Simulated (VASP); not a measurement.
Here is the system:

```
TaAs
1.0
   -1.69599     1.69599     5.77992
    1.69599    -1.69599     5.77992
    1.69599     1.69599    -5.77992
Ta As
2 2
Direct
  0.49997   0.99997   0.50000
  0.74997   0.74997   0.00000
  0.08263   0.58263   0.50000
  0.33263   0.33263   0.00000
```

Calculation: PBE GGA, VASP's PBE PAW potentials (set 64) (plane waves; VASP). Settings: 300 eV cut-off, 8×8×8 Γ-centred mesh, Gaussian smearing of 0.10 eV, potentials Ta_pv As.

At this cut-off the stress carries a Pulay error, which pulls relaxed volumes low. Energy and stress use the plane-wave basis of the starting cell.

Task: The ions, cell shape and volume are relaxed. Give the cell that the relaxation ends in.

Result: 
```
TaAs
1.0
   -1.73084     1.73084     5.87868
    1.73084    -1.73084     5.87868
    1.73084     1.73084    -5.87868
Ta As
2 2
Cartesian
  0.00000   1.73084   0.00153
  0.00000   0.00000   8.81955
  1.73084   0.00000   0.96963
  0.00000   0.00000   3.90897
```
Space group I4_1md (109), at a tolerance of 0.03 Å.

Task: How do energy and volume change from the first to the last step?

Result: The energy (σ→0) changes by -34.5 meV/atom and the volume by +5.9 %, in 8 ionic steps.

```
step  E(σ→0) (eV)  max force (eV/Å)  pressure (GPa)  volume (Å³)
----  -----------  ----------------  --------------  -----------
1        -34.9426             0.052           11.78        66.50
2        -34.6050             0.034          -15.93        78.97
3        -35.0804             0.023           -0.38        70.58
4        -35.0806             0.024           -0.03        70.44
5        -35.0806             0.024            0.19        70.36
6        -35.0806             0.001            0.17        70.37
7        -35.0806             0.001            0.17        70.37
8        -35.0806             0.002           -0.04        70.45
```

The structure comes from a computed database's TaAs entry, but its cell was rescaled before the run and starts compressed, so most of the change in volume undoes that; how it stands against other phases isn't given here. This run relaxes it. Symmetry was kept, so distortions that lower it aren't found. The k-mesh is coarse (spacing up to 0.32 per Å, 2π included), so the numbers may not be converged in it. The run is one of a series of settings (EDIFFG = -0.01, IBRION = 2, ISIF = 3, NSW = 50 against the base run), some of them coarse on purpose.
